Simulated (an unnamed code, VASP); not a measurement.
# Cross-check of Mo2N between VASP and the unnamed code, part 2 of 2

Wanted: the spread between two codes on one cell, functional and k mesh. The cell is taken from a series of runs on this material, whose earlier steps may have relaxed, scaled, displaced or heated it; both programs get it as it stands.

VASP 6.6.1 and the unnamed code.

So far: The starting structure; the unnamed code: zone-centre phonons, PBE.

## 3. VASP: zone-centre phonons, PBE

Level of this step: PBE, no spin polarisation; plane waves and PAW (N, Mo_sv) (VASP).

The same cell, functional, mesh and smearing now go to VASP, with its own data sets.

Lines of VASP's logs that name or quote its potential files are left out.

The input, INCAR:

```
SYSTEM = Mo2N
PREC = Accurate
ENCUT = 600
EDIFF = 1E-08
NELM = 120
ISMEAR = 1
SIGMA = 0.2
LREAL = .FALSE.
ALGO = Normal
GGA = PE
NBANDS = 22
LASPH = .TRUE.
LORBIT = 11
LWAVE = .FALSE.
LCHARG = .FALSE.
ISIF = 2
IBRION = 8
GGA_COMPAT = .FALSE.
NELMDL = -8
KPAR = 2
```

The input, POSCAR:

```
Mo2N
1.0
    2.8291568966      0.0000000000      0.0000000000
   -1.4145784483      2.4501217438      0.0000000000
    0.0000000000      0.0000000000     28.6000000000
N Mo
1 2
Direct
    0.0000000000      0.0000000000      0.3496503497
    0.3333333333      0.6666666667      0.3971384818
    0.6666666667      0.3333333333      0.3021622175
```

The input, KPOINTS:

```
Automatic mesh
0
Gamma
18 18 1
0 0 0
```

Potentials, in the order of the species: N and Mo_sv (PBE family, release 64).

Run with:

```bash
> mpirun -np 2 vasp_std
```

Numbers of over 12 decimals in the logs are rounded to 6 here.

Log:

```text
[banner, memory and clock lines left out]
running    2 mpi-ranks, on    1 nodes
 distrk:  each k-point on    1 cores,    2 groups
 distr:  one band on    1 cores,    1 groups

 POSCAR found type information on POSCAR N Mo
 POSCAR found :  2 types and       3 ions
 LDA part: xc-table for (Slater+PW92), standard interpolation
 POSCAR, INCAR and KPOINTS ok, starting setup
 FFT: planning ... GRIDC
 FFT: planning ... GRID_SOFT
 FFT: planning ... GRID
 WAVECAR not read
 entering main loop
       N       E                     dE             d eps       ncg     rms          rms(c)
DAV:   1     0.311603489569E+03    0.31160E+03   -0.19733E+04  2172   0.134E+03
DAV:   2    -0.116694499685E+02   -0.32327E+03   -0.31073E+03  2028   0.355E+02
DAV:   3    -0.311180508039E+02   -0.19449E+02   -0.18654E+02  2094   0.780E+01
DAV:   4    -0.318205004560E+02   -0.70245E+00   -0.68356E+00  1998   0.133E+01
DAV:   5    -0.318453176865E+02   -0.24817E-01   -0.24733E-01  2108   0.208E+00
DAV:   6    -0.318463993383E+02   -0.10817E-02   -0.10812E-02  2166   0.332E-01
DAV:   7    -0.318464119546E+02   -0.12616E-04   -0.12615E-04  2144   0.351E-02
DAV:   8    -0.318464122098E+02   -0.25524E-06   -0.25521E-06  2112   0.480E-03    0.293E+01
DAV:   9    -0.285474010408E+02    0.32990E+01   -0.22763E+01  1930   0.324E+01    0.839E+00
DAV:  10    -0.281879851052E+02    0.35942E+00   -0.36877E+00  1894   0.120E+01    0.668E+00
DAV:  11    -0.280367529674E+02    0.15123E+00   -0.77361E-01  1858   0.646E+00    0.536E-01
DAV:  12    -0.280343115902E+02    0.24414E-02   -0.36817E-02  1902   0.157E+00    0.247E-01
DAV:  13    -0.280336490934E+02    0.66250E-03   -0.20437E-03  2124   0.355E-01    0.831E-02
DAV:  14    -0.280334156674E+02    0.23343E-03   -0.32612E-04  2012   0.119E-01    0.392E-02
[...]
DAV:  22    -0.280335813642E+02   -0.96893E-05   -0.34505E-07  1516   0.164E-03    0.344E-04
DAV:  23    -0.280335872367E+02   -0.58725E-05   -0.26752E-07  1476   0.125E-03    0.227E-04
DAV:  24    -0.280335886280E+02   -0.13913E-05   -0.38573E-08  1412   0.590E-04    0.796E-05
DAV:  25    -0.280335895106E+02   -0.88254E-06   -0.29771E-08  1242   0.370E-04    0.510E-05
DAV:  26    -0.280335895761E+02   -0.65515E-07   -0.13577E-09  1158   0.162E-04    0.304E-05
DAV:  27    -0.280335896221E+02   -0.45966E-07   -0.58498E-10  1048   0.977E-05    0.142E-05
DAV:  28    -0.280335896371E+02   -0.15063E-07   -0.25389E-10  1060   0.635E-05    0.523E-06
DAV:  29    -0.280335896391E+02   -0.20163E-08    0.20715E-10   892   0.257E-05
   1 F= -.28033590E+02 E0= -.28032621E+02  d E =-.290543E-02
 Linear response reoptimize wavefunctions to high precision
DAV:   1    -0.280335896401E+02   -0.10077E-08    0.23918E-10  1000   0.141E-05
DAV:   2    -0.280335896402E+02   -0.18190E-10    0.26636E-10   886   0.625E-06
 Linear response DOF=           4
 Linear response progress:
  Degree of freedom:   1/  4
       N       E                     dE             d eps       ncg     rms          rms(c)
RMM:   1    -0.239001971566E+00   -0.23900E+00    0.45533E-02  8517   0.235E+00
RMM:   2    -0.225454865538E+00    0.13547E-01   -0.19973E-02  6316   0.597E-01    0.275E-01
RMM:   3    -0.226673949609E+00   -0.12191E-02   -0.33857E-03  6870   0.210E-01    0.146E-01
RMM:   4    -0.228265625161E+00   -0.15917E-02   -0.72875E-04  6606   0.132E-01    0.274E-02
RMM:   5    -0.228306530824E+00   -0.40906E-04   -0.62333E-05  7610   0.347E-02    0.646E-03
RMM:   6    -0.228258989943E+00    0.47541E-04   -0.54354E-06  7440   0.849E-03    0.214E-03
RMM:   7    -0.228254694477E+00    0.42955E-05   -0.32489E-07  7170   0.282E-03    0.632E-04
RMM:   8    -0.228258703369E+00   -0.40089E-05   -0.23047E-08  8047   0.108E-03    0.278E-04
RMM:   9    -0.228262136443E+00   -0.34331E-05    0.11189E-08  7539   0.432E-04    0.716E-05
RMM:  10    -0.228261346212E+00    0.79023E-06   -0.98973E-09  7944   0.148E-04    0.175E-05
RMM:  11    -0.228261326450E+00    0.19762E-07    0.19334E-08  8094   0.537E-05    0.700E-06
RMM:  12    -0.228261287238E+00    0.39212E-07    0.10657E-08  7872   0.220E-05    0.325E-06
RMM:  13    -0.228261282142E+00    0.50957E-08    0.43731E-09  7736   0.129E-05    0.220E-06
 first order change of Fermi-energy  -0.29115E-01
 force on displaced ion       1 direction 1 :  -2.384   0.000   0.000
 Linear response progress:
  Degree of freedom:   2/  4
       N       E                     dE             d eps       ncg     rms          rms(c)
RMM:   1    -0.286109879903E+00   -0.28611E+00    0.10555E-01  3521   0.250E+00
RMM:   2    -0.270424518833E+00    0.15685E-01   -0.18096E-02  2420   0.636E-01    0.715E-01
RMM:   3    -0.271378392383E+00   -0.95387E-03   -0.37690E-03  2568   0.249E-01    0.417E-01
RMM:   4    -0.277976763905E+00   -0.65984E-02   -0.46889E-03  2727   0.310E-01    0.399E-01
RMM:   5    -0.272958180956E+00    0.50186E-02   -0.27406E-03  2612   0.240E-01    0.480E-02
RMM:   6    -0.272783587288E+00    0.17459E-03   -0.10957E-04  2462   0.548E-02    0.973E-03
RMM:   7    -0.272736747901E+00    0.46839E-04   -0.16565E-05  2995   0.172E-02    0.310E-03
RMM:   8    -0.272734396483E+00    0.23514E-05   -0.15939E-06  2768   0.464E-03    0.103E-03
RMM:   9    -0.272734007122E+00    0.38936E-06   -0.65122E-07  2755   0.174E-03    0.337E-04
RMM:  10    -0.272736140006E+00   -0.21329E-05    0.47969E-07  3110   0.635E-04    0.185E-04
RMM:  11    -0.272736215139E+00   -0.75133E-07   -0.89992E-08  2780   0.236E-04    0.827E-05
RMM:  12    -0.272735832026E+00    0.38311E-06    0.12320E-07  2956   0.122E-04    0.478E-05
RMM:  13    -0.272735819709E+00    0.12317E-07   -0.78744E-08  2930   0.243E-04    0.264E-05
RMM:  14    -0.272735760565E+00    0.59144E-07    0.32556E-08  2962   0.766E-05    0.108E-05
RMM:  15    -0.272735817851E+00   -0.57285E-07   -0.91536E-09  2945   0.544E-05    0.605E-06
RMM:  16    -0.272735824173E+00   -0.63219E-08    0.49840E-09  2968   0.693E-05    0.325E-06
 first order change of Fermi-energy   0.26374E-02
 force on displaced ion       1 direction 3 :  -0.000  -0.000 -17.810
 Linear response progress:
  Degree of freedom:   3/  4
       N       E                     dE             d eps       ncg     rms          rms(c)
RMM:   1    -0.736388489687E+00   -0.73639E+00    0.37402E+00  7608   0.206E+01
RMM:   2    -0.536278442952E+00    0.20011E+00   -0.30132E-01 10432   0.384E+00    0.204E-01
RMM:   3    -0.534463863555E+00    0.18146E-02   -0.10630E-02 14251   0.616E-01    0.115E-01
RMM:   4    -0.532840875785E+00    0.16230E-02   -0.18138E-03 15437   0.233E-01    0.411E-02
RMM:   5    -0.532643970186E+00    0.19691E-03   -0.34092E-04 16536   0.790E-02    0.107E-02
RMM:   6    -0.532719530890E+00   -0.75561E-04   -0.26472E-04 15038   0.342E-02    0.156E-02
RMM:   7    -0.532782236620E+00   -0.62706E-04   -0.35705E-04 14387   0.210E-02    0.338E-03
RMM:   8    -0.532890009715E+00   -0.10777E-03   -0.26042E-04 14071   0.142E-02    0.157E-03
RMM:   9    -0.532890673770E+00   -0.66406E-06   -0.13972E-04 15366   0.669E-03    0.303E-04
RMM:  10    -0.532885757295E+00    0.49165E-05   -0.92096E-05 15348   0.373E-03    0.178E-04
RMM:  11    -0.532885841405E+00   -0.84109E-07   -0.61072E-05 16341   0.223E-03    0.174E-04
RMM:  12    -0.532888588529E+00   -0.27471E-05   -0.40260E-05 14889   0.159E-03    0.677E-05
RMM:  13    -0.532889789713E+00   -0.12012E-05   -0.24666E-05 16004   0.102E-03    0.480E-05
RMM:  14    -0.532890727121E+00   -0.93741E-06   -0.15787E-05 16055   0.671E-04    0.321E-05
[...]
RMM:  19    -0.532891978406E+00   -0.36825E-07   -0.19466E-06 16839   0.998E-05    0.521E-06
RMM:  20    -0.532891966880E+00    0.11526E-07   -0.14063E-06 13876   0.674E-05    0.981E-06
RMM:  21    -0.532892017955E+00   -0.51075E-07   -0.94981E-07 15103   0.502E-05    0.913E-06
RMM:  22    -0.532891945494E+00    0.72460E-07   -0.68713E-07 13718   0.381E-05    0.146E-05
RMM:  23    -0.532891992687E+00   -0.47193E-07   -0.47010E-07 13347   0.277E-05    0.123E-05
RMM:  24    -0.532891974306E+00    0.18381E-07   -0.33944E-07 10546   0.190E-05    0.140E-05
RMM:  25    -0.532892013034E+00   -0.38728E-07   -0.22812E-07 14364   0.161E-05    0.120E-05
RMM:  26    -0.532892020089E+00   -0.70542E-08   -0.15698E-07 11989   0.112E-05    0.118E-05
 first order change of Fermi-energy   0.15963E-03
 force on displaced ion       2 direction 1 :  -3.321   0.001   0.001
 Linear response progress:
  Degree of freedom:   4/  4
       N       E                     dE             d eps       ncg     rms          rms(c)
RMM:   1    -0.102742042708E+01   -0.10274E+01    0.35772E+00  1736   0.206E+01
RMM:   2    -0.819749511865E+00    0.20767E+00   -0.33173E-01  2395   0.382E+00    0.566E-01
RMM:   3    -0.820980807811E+00   -0.12313E-02   -0.84426E-03  3041   0.526E-01    0.364E-01
RMM:   4    -0.832729061351E+00   -0.11748E-01   -0.13959E-02  2960   0.475E-01    0.644E-01
RMM:   5    -0.820215401381E+00    0.12514E-01   -0.50196E-03  2636   0.340E-01    0.312E-02
RMM:   6    -0.820213085794E+00    0.23156E-05   -0.45944E-04  3230   0.817E-02    0.914E-03
RMM:   7    -0.820220909262E+00   -0.78235E-05   -0.66143E-05  3208   0.270E-02    0.504E-03
RMM:   8    -0.820235781161E+00   -0.14872E-04   -0.29614E-05  3457   0.111E-02    0.256E-03
RMM:   9    -0.820239733825E+00   -0.39527E-05   -0.17003E-05  3333   0.583E-03    0.106E-03
RMM:  10    -0.820236789340E+00    0.29445E-05   -0.11291E-05  3265   0.282E-03    0.273E-04
RMM:  11    -0.820234522266E+00    0.22671E-05   -0.12439E-05  3295   0.149E-03    0.143E-04
RMM:  12    -0.820234574925E+00   -0.52659E-07   -0.90276E-06  3255   0.952E-04    0.708E-05
RMM:  13    -0.820234686034E+00   -0.11111E-06   -0.73998E-06  3314   0.629E-04    0.431E-05
RMM:  14    -0.820234853258E+00   -0.16722E-06   -0.43870E-06  3374   0.424E-04    0.291E-05
[...]
RMM:  18    -0.820235121896E+00   -0.78707E-07   -0.97366E-07  3239   0.944E-05    0.556E-06
RMM:  19    -0.820235218451E+00   -0.96554E-07   -0.67462E-07  3214   0.869E-05    0.246E-06
RMM:  20    -0.820235208651E+00    0.97996E-08   -0.47005E-07  3298   0.473E-05    0.189E-06
RMM:  21    -0.820235239231E+00   -0.30579E-07   -0.33876E-07  3212   0.358E-05    0.116E-06
RMM:  22    -0.820235259514E+00   -0.20283E-07   -0.24016E-07  3110   0.285E-05    0.706E-07
RMM:  23    -0.820235268369E+00   -0.88552E-08   -0.17021E-07  2786   0.215E-05    0.545E-07
RMM:  24    -0.820235271487E+00   -0.31182E-08   -0.11478E-07  3005   0.144E-05    0.608E-07
RMM:  25    -0.820235277001E+00   -0.55136E-08   -0.82392E-08  2926   0.103E-05    0.510E-07
 first order change of Fermi-energy  -0.37451E+00
 force on displaced ion       2 direction 3 :  -0.000   0.000 -10.095
 Linear response finished
```

From OUTCAR (step 3):

```text
ion  position               nearest neighbor table
   1  0.000  0.000  0.350-   2 2.12   2 2.12   2 2.12   3 2.12   3 2.12   3 2.12
   2  0.333  0.667  0.397-   1 2.12   1 2.12   1 2.12   3 3.17   3 3.17   3 3.17
   3  0.667  0.333  0.302-   1 2.12   1 2.12   1 2.12   2 3.17   2 3.17   2 3.17

  LATTYP: Found a hexagonal cell.
 ALAT       =     2.8291568966
 C/A-ratio  =    10.1090187096

 Subroutine GETGRP returns: Found 12 space group operations
 (whereof  6 operations were pure point group operations)

The static configuration has the point symmetry C_3v.
 The point group associated with its full space group is D_3d.

 Found     37 irreducible k-points:

   k-points           NKPTS =     37   k-points in BZ     NKDIM =     37   number of bands    NBANDS=     22

   dimension x,y,z NGX =    24 NGY =   24 NGZ =  240
   dimension x,y,z NGXF=    48 NGYF=   48 NGZF=  480

   ENCUT  =  600.0 eV  44.10 Ry    6.64 a.u.   5.65  5.65 57.12*2*pi/ulx,y,z

   NELECT =      33.0000    total number of electrons

 k-points in reciprocal lattice and weights: Automatic mesh
   0.00000000  0.00000000  0.00000000       0.003
   0.05555556  0.00000000  0.00000000       0.019
   0.11111111  0.00000000  0.00000000       0.019
   0.16666667  0.00000000  0.00000000       0.019
   0.22222222  0.00000000  0.00000000       0.019
   0.27777778 -0.00000000  0.00000000       0.019
   0.33333333 -0.00000000  0.00000000       0.019
   0.38888889  0.00000000  0.00000000       0.019
   0.44444444  0.00000000  0.00000000       0.019
[...]
0.33333333  0.27777778  0.00000000       0.037
   0.33333333  0.33333333  0.00000000       0.006

 average (electrostatic) potential at core
       1 -72.4373       2 -83.9528       3 -83.9528

  Total       -0.3401390     -0.3401390      0.0577546      0.0000000      0.0000000      0.0000000
  in kB       -2.7488835     -2.7488835      0.4667525      0.0000000      0.0000000      0.0000000
  external PRESSURE =      -1.6770048 kB  Pullay stress =       0.0000000 kB

  energy-cutoff  :      600.00
  volume of cell :      198.25
      direct lattice vectors                 reciprocal lattice vectors
     2.829156897  0.000000000  0.000000000     0.353462193  0.204071492  0.000000000
    -1.414578448  2.450121744  0.000000000     0.000000000  0.408142984  0.000000000
     0.000000000  0.000000000 28.600000000     0.000000000  0.000000000  0.034965035

 POSITION                                       TOTAL-FORCE (eV/Angst)
 -----------------------------------------------------------------------------------
      0.00000      0.00000     10.00000        -0.000000      0.000000     -0.000000
     -0.00000      1.63341     11.35816         0.000000     -0.000000      0.044400
      1.41458      0.81671      8.64184        -0.000000      0.000000     -0.044400
 -----------------------------------------------------------------------------------
    total drift:                               -0.000000      0.000000     -0.000033

 Eigenvectors and eigenvalues of the dynamical matrix
 ----------------------------------------------------

   1 f  =   18.267223 THz   114.776346 2PiTHz  609.328967 cm-1    75.547130 meV
             X         Y         Z           dx          dy          dz
      0.000000  0.000000 10.000000    -0.000000   -0.000000    0.965238
     -0.000000  1.633414 11.358161    -0.000000   -0.000000   -0.184819
      1.414578  0.816707  8.641839     0.000000    0.000000   -0.184819

   2 f  =    6.682156 THz    41.985224 2PiTHz  222.892730 cm-1    27.635164 meV
             X         Y         Z           dx          dy          dz
      0.000000  0.000000 10.000000    -0.000009    0.965418    0.000000
     -0.000000  1.633414 11.358161     0.000002   -0.184347    0.000000
      1.414578  0.816707  8.641839     0.000002   -0.184347    0.000000

   3 f  =    6.682156 THz    41.985224 2PiTHz  222.892730 cm-1    27.635164 meV
             X         Y         Z           dx          dy          dz
      0.000000  0.000000 10.000000    -0.965418   -0.000009   -0.000000
     -0.000000  1.633414 11.358161     0.184347    0.000002   -0.000000
      1.414578  0.816707  8.641839     0.184347    0.000002   -0.000000

   4 f  =    5.351304 THz    33.623232 2PiTHz  178.500272 cm-1    22.131203 meV
             X         Y         Z           dx          dy          dz
      0.000000  0.000000 10.000000     0.000000    0.000000    0.000000
     -0.000000  1.633414 11.358161    -0.000000   -0.000000   -0.707107
      1.414578  0.816707  8.641839     0.000000    0.000000    0.707107

   5 f  =    3.726447 THz    23.413960 2PiTHz  124.300907 cm-1    15.411341 meV
             X         Y         Z           dx          dy          dz
      0.000000  0.000000 10.000000    -0.000000   -0.000000    0.000000
     -0.000000  1.633414 11.358161     0.000002    0.707107   -0.000000
      1.414578  0.816707  8.641839    -0.000002   -0.707107    0.000000

   6 f  =    3.726447 THz    23.413960 2PiTHz  124.300907 cm-1    15.411341 meV
             X         Y         Z           dx          dy          dz
      0.000000  0.000000 10.000000    -0.000000   -0.000000   -0.000000
     -0.000000  1.633414 11.358161    -0.707107    0.000002   -0.000000
      1.414578  0.816707  8.641839     0.707107   -0.000002   -0.000000

   7 f/i=    0.000497 THz     0.003125 2PiTHz    0.016590 cm-1     0.002057 meV
             X         Y         Z           dx          dy          dz
      0.000000  0.000000 10.000000    -0.021388   -0.259828    0.000000
     -0.000000  1.633414 11.358161    -0.056003   -0.680353    0.000000
      1.414578  0.816707  8.641839    -0.056003   -0.680353    0.000000

   8 f/i=    0.000497 THz     0.003125 2PiTHz    0.016590 cm-1     0.002057 meV
             X         Y         Z           dx          dy          dz
      0.000000  0.000000 10.000000     0.259828   -0.021388   -0.000000
     -0.000000  1.633414 11.358161     0.680353   -0.056003   -0.000000
      1.414578  0.816707  8.641839     0.680353   -0.056003   -0.000000

   9 f/i=    0.011273 THz     0.070830 2PiTHz    0.376023 cm-1     0.046621 meV
             X         Y         Z           dx          dy          dz
      0.000000  0.000000 10.000000    -0.000000    0.000000   -0.261374
     -0.000000  1.633414 11.358161    -0.000000    0.000000   -0.682526
      1.414578  0.816707  8.641839    -0.000000    0.000000   -0.682526

 ELASTIC MODULI CONTR FROM IONIC RELAXATION (kBar)
 Direction    XX          YY          ZZ          XY          YZ          ZX
 --------------------------------------------------------------------------------
 XX        -523.6421   -431.1947   -399.3928      0.0000     53.8851     -0.0000
 YY        -431.1947   -523.6421   -399.3928      0.0000    -53.8851     -0.0000
 ZZ        -399.3928   -399.3928   -334.1191      0.0000     -0.0000     -0.0000
 XY           0.0000      0.0000      0.0000    -46.2237      0.0000     70.4990
 YZ          53.8851    -53.8851     -0.0000      0.0000    -62.8162     -0.0000
 ZX          -0.0000     -0.0000     -0.0000     70.4990     -0.0000   -107.5230
 --------------------------------------------------------------------------------
```

This run has no spin polarisation, so a moment on Mo, if there is one, isn't seen. Its electron count is odd, so without a moment it is a metal by construction.

## 4. Differences

Known differences besides the potentials themselves: the unnamed code cuts the interaction across the vacuum, VASP repeats the sheet without a dipole correction; the cutoff is 420 eV in the unnamed code and 600 eV in VASP. Total energies have different zeros and are not compared.

Compared:

| quantity | unnamed code | VASP | difference |
| --- | --- | --- | --- |
| optical mode 1 to 2 (cm⁻¹) | 123.6 | 124.3 | -0.54 % |
| optical mode 3 (cm⁻¹) | 177.6 | 178.5 | -0.50 % |
| optical mode 4 to 5 (cm⁻¹) | 216.7 | 222.9 | -2.78 % |
| optical mode 6 (cm⁻¹) | 607.8 | 609.3 | -0.25 % |

Modes are paired by rising frequency, not by their patterns, so a pair may set unlike modes beside each other; they are those without the splitting of longitudinal modes. Where the cell holds vacuum, a pressure given here is an average over it and none of the material.

## 5. What came out

* r.m.s. difference of the optical zone-centre modes, each program's sorted by frequency (zone-centre phonons, PBE): 3.7 cm⁻¹
* difference in optical mode 4 to 5 (zone-centre phonons, PBE): -2.8 %

**Reading.** The r.m.s. difference of the optical zone-centre modes, each program's sorted by frequency is 3.7 cm⁻¹ (zone-centre phonons, PBE). Among the rows given in per cent, the largest difference of the zone-centre phonons, PBE pair is in optical mode 4 to 5, -2.8 %. How closely two codes agree says nothing of how well the functional describes the real material.

[Lines on the potential files, build, host, timing and source positions are cut from VASP's logs without a mark.]

[Logs are printed without paths, hosts, clocks, repeated set-up lines and the standing remarks that a program may print on its own settings, such as how far it seeks lower states.]

[Hosts, paths, dates, database ids (printed as entryN), source tags and the programs' standing remarks are cut or masked in the printed files.]

[VASP runs that did not converge can be left out without a line of their own.]
